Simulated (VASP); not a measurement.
VASP runs on CsSrF3 (space group Pm-3m) share one base input (PBEsol GGA, plane waves, VASP's PBE PAW potentials (set 64)) and change the settings named in each case.

File POSCAR:
```
CsSrF3
1.0
  4.7632500000   0.0000000000   0.0000000000
  0.0000000000   4.7632500000   0.0000000000
  0.0000000000   0.0000000000   4.7632500000
Cs Sr F
1 1 3
Cart
  0.0000000000   0.0000000000   0.0000000000
  2.3816250000   2.3816250000   2.3816250000
  0.0000000000   2.3816250000   2.3816250000
  2.3816250000   0.0000000000   2.3816250000
  2.3816250000   2.3816250000   0.0000000000
```

**INCAR**
```
ISIF  =  2   ! forces and stress, cell fixed
ISMEAR  =  -1   ! Fermi-Dirac
LMAXMIX  =  4   ! l cut-off of mixed one-centre charges
SYSTEM  =  CsSrF3
SIGMA  =  0.02   ! width (eV)
PREC  =  Accurate
EDIFF  =  1E-6   ! SCF stop (eV)
LREAL  =  .False.
GGA  =  PS   ! PBEsol
NELM  =  100   ! most electronic steps
ENCUT  =  400
LCHARG  =  .False.
LWAVE  =  .False.
LASPH  =  .True.   ! aspherical one-centre terms
ALGO  =  Normal   ! blocked Davidson
```

File KPOINTS:
```
Automatic mesh
0
Gamma
4 4 4
0 0 0
```

POTCAR, in this order: Cs_sv Sr_sv F (PBE.64 set). Program: vasp_std.

```
change                                                                                                                                                  E(σ→0) (eV/atom)  pressure (GPa)  gap on the mesh (eV)
------------------------------------------------------------------------------------------------------------------------------------------------------  ----------------  --------------  --------------------
base run                                                                                                                                                         -5.1506           -5.47                  6.24
GGA removed, POTCAR Cs_sv Sr_sv F (LDA.64 set)                                                                                                                   -5.4358           -7.84                  6.06
GGA_COMPAT = .FALSE., LNONCOLLINEAR = .TRUE., LSORBIT = .TRUE., MAGMOM = 0.0 0.0 0.0 0.0 0.0 0.0 0.0 0.0 0.0 0.0 0.0 0.0 0.0 0.0 0.0, program vasp_ncl               ___             ___                   ___
KPOINTS 3×3×3 Γ-centred mesh                                                                                                                                         ___             ___                   ___
```

Question: Some entries are withheld; supply them.

Answer: 
- KPOINTS 3×3×3 Γ-centred mesh, E(σ→0) (eV/atom): -5.1484
- KPOINTS 3×3×3 Γ-centred mesh, pressure (GPa): -5.52
- KPOINTS 3×3×3 Γ-centred mesh, gap on the mesh (eV): 6.24
- GGA_COMPAT = .FALSE., LNONCOLLINEAR = .TRUE., LSORBIT = .TRUE., MAGMOM = 0.0 0.0 0.0 0.0 0.0 0.0 0.0 0.0 0.0 0.0 0.0 0.0 0.0 0.0 0.0, program vasp_ncl, E(σ→0) (eV/atom): -5.2005
- GGA_COMPAT = .FALSE., LNONCOLLINEAR = .TRUE., LSORBIT = .TRUE., MAGMOM = 0.0 0.0 0.0 0.0 0.0 0.0 0.0 0.0 0.0 0.0 0.0 0.0 0.0 0.0 0.0, program vasp_ncl, pressure (GPa): -5.47
- GGA_COMPAT = .FALSE., LNONCOLLINEAR = .TRUE., LSORBIT = .TRUE., MAGMOM = 0.0 0.0 0.0 0.0 0.0 0.0 0.0 0.0 0.0 0.0 0.0 0.0 0.0 0.0 0.0, program vasp_ncl, gap on the mesh (eV): 6.20

Energies of different potentials or functionals have different zeros. At this cut-off the stress carries a Pulay error, which pulls relaxed volumes low.

The structure comes from a computed database's CsSrF3 entry; how it stands against other phases isn't given here. The cell was not relaxed at this level, and it may have been scaled.
